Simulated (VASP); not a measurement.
Method: HSE06 screened hybrid, VASP's PBE PAW potentials (set 64) (plane waves; VASP 6.6.1).

VASP input:

POSCAR:
```
Si
1
    0.0000000000     2.7515180000     2.7515180000
    2.7515180000     0.0000000000     2.7515180000
    2.7515180000     2.7515180000     0.0000000000
Si
2
Direct
  0.2500000000   0.2500000000   0.2500000000
  0.0000000000   0.0000000000   0.0000000000
```

### KPOINTS
```
Automatic
0
G
 5 5 5
0.5 0.5 0.5
```

**INCAR**
```
SYSTEM  =  Si
PREC  =  Accurate; ENCUT  =  270; LREAL  =  .FALSE.
LASPH  =  .TRUE.; ISYM  =  3
EDIFF  =  1E-6; NELM  =  100; ALGO  =  Normal
ISMEAR  =  0; SIGMA  =  0.01
GGA  =  PE; LHFCALC  =  .TRUE.; AEXX  =  0.25
HFSCREEN  =  0.2; PRECFOCK  =  Fast
ISIF  =  2
LWAVE  =  .FALSE.; LCHARG  =  .FALSE.
```

POTCAR, in this order: Si (PBE.64 set). Program: vasp_std.

At this cut-off the stress carries a Pulay error, which pulls relaxed volumes low.

Q: What does the run give for the energy per atom (σ→0), pressure?

A: 
```json
{
 "energy per atom (σ→0)": "-6.281 eV/atom",
 "pressure": "-3.60 GPa"
}
```

OSZICAR:
```
...
DAV:  13    -0.125614395797E+02   -0.12837E-04   -0.47934E-05   400   0.491E-02    0.826E-02
DAV:  14    -0.125614557764E+02   -0.16197E-04   -0.17552E-05   384   0.308E-02    0.450E-02
DAV:  15    -0.125614665616E+02   -0.10785E-04   -0.71495E-06   440   0.201E-02    0.245E-02
DAV:  16    -0.125614727394E+02   -0.61778E-05   -0.30536E-06   400   0.135E-02    0.137E-02
DAV:  17    -0.125614760625E+02   -0.33230E-05   -0.13321E-06   376   0.890E-03    0.821E-03
DAV:  18    -0.125614777577E+02   -0.16952E-05   -0.60763E-07   336   0.607E-03    0.514E-03
DAV:  19    -0.125614786029E+02   -0.84517E-06   -0.28046E-07   208   0.418E-03
   1 F= -.12561479E+02 E0= -.12561479E+02  d E =-.322879E-50
```

The structure comes from a computed database's Si entry; how it stands against other phases isn't given here. The cell was scaled from that entry's and not relaxed at this level; it is stretched, hence the negative pressure. The run is one of a series of settings (ENCUT = 270 against the base run), some of them coarse on purpose.
